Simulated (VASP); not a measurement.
All values below come from HSE06 screened hybrid, VASP's PBE PAW potentials (set 64) (plane waves; VASP).

VASP ran on this input.

### POSCAR
```
CsSnI3
6.286230
  1.0000000000   0.0000000000   0.0000000000
  0.0000000000   1.0000000000   0.0000000000
  0.0000000000   0.0000000000   1.0000000000
Cs Sn I
1 1 3
Cart
  0.5208340000   0.4928000000   0.4996100000
 -0.0113100000   0.0015180000   0.0085750000
  0.4869510000  -0.0056880000   0.0125590000
 -0.0103010000   0.5052330000  -0.0187350000
  0.0138250000   0.0061370000   0.4979910000
```

### INCAR
```
SYSTEM = CsSnI3
PREC = Accurate
ENCUT = 300
EDIFF = 1E-6
NELM = 100
ALGO = Normal
LREAL = .FALSE.
LASPH = .TRUE.
ISMEAR = 0
SIGMA = 0.05
GGA = PE
HFSCREEN = 0.2
AEXX = 0.25
LHFCALC = .TRUE.
PRECFOCK = Fast
ISYM = 3
LMAXMIX = 4
LWAVE = .FALSE.
LCHARG = .FALSE.
ISIF = 2
```

File KPOINTS:
```
Automatic mesh
0
Gamma
2 2 2
0 0 0
```

POTCAR, in this order: Cs_sv Sn_d I (PBE.64 set). Program: vasp_std.

Gaps are read on the run's mesh, which can miss a band edge. Unless said otherwise, spin-orbit coupling is left out, though it shifts the bands of the heavy elements here.

Q: Estimate the energy per atom (σ→0), largest force, band gap (on the k-mesh).

A: 
The energy per atom (σ→0) is -3.182 eV/atom, the band gap (on the k-mesh) is 1.04 eV and the largest force is 0.00396 Ha/bohr.

**OSZICAR**
```
...
DAV:  14    -0.159109740700E+02   -0.53989E-04   -0.50868E-05   532   0.401E-02    0.768E-02
DAV:  15    -0.159110030374E+02   -0.28967E-04   -0.24615E-05   494   0.272E-02    0.426E-02
DAV:  16    -0.159110179713E+02   -0.14934E-04   -0.12183E-05   488   0.184E-02    0.247E-02
DAV:  17    -0.159110254478E+02   -0.74764E-05   -0.60867E-06   420   0.125E-02    0.149E-02
DAV:  18    -0.159110291274E+02   -0.36796E-05   -0.32326E-06   428   0.906E-03    0.958E-03
DAV:  19    -0.159110309037E+02   -0.17763E-05   -0.15888E-06   366   0.627E-03    0.651E-03
DAV:  20    -0.159110317350E+02   -0.83129E-06   -0.91729E-07   320   0.459E-03
   1 F= -.15911032E+02 E0= -.15911032E+02  d E =-.166575E-16
```

The structure comes from a computed database's cubic perovskite CsSnI3 entry, with the atoms displaced slightly from their ideal sites, which is why the forces aren't zero; how it stands against other phases isn't given here. The cell was not relaxed at this level. The k-mesh is coarse (spacing up to 0.50 per Å, 2π included), so the numbers may not be converged in it. The run is one of a series of settings (KPOINTS 2×2×2 Γ-centred mesh against the base run), some of them coarse on purpose.
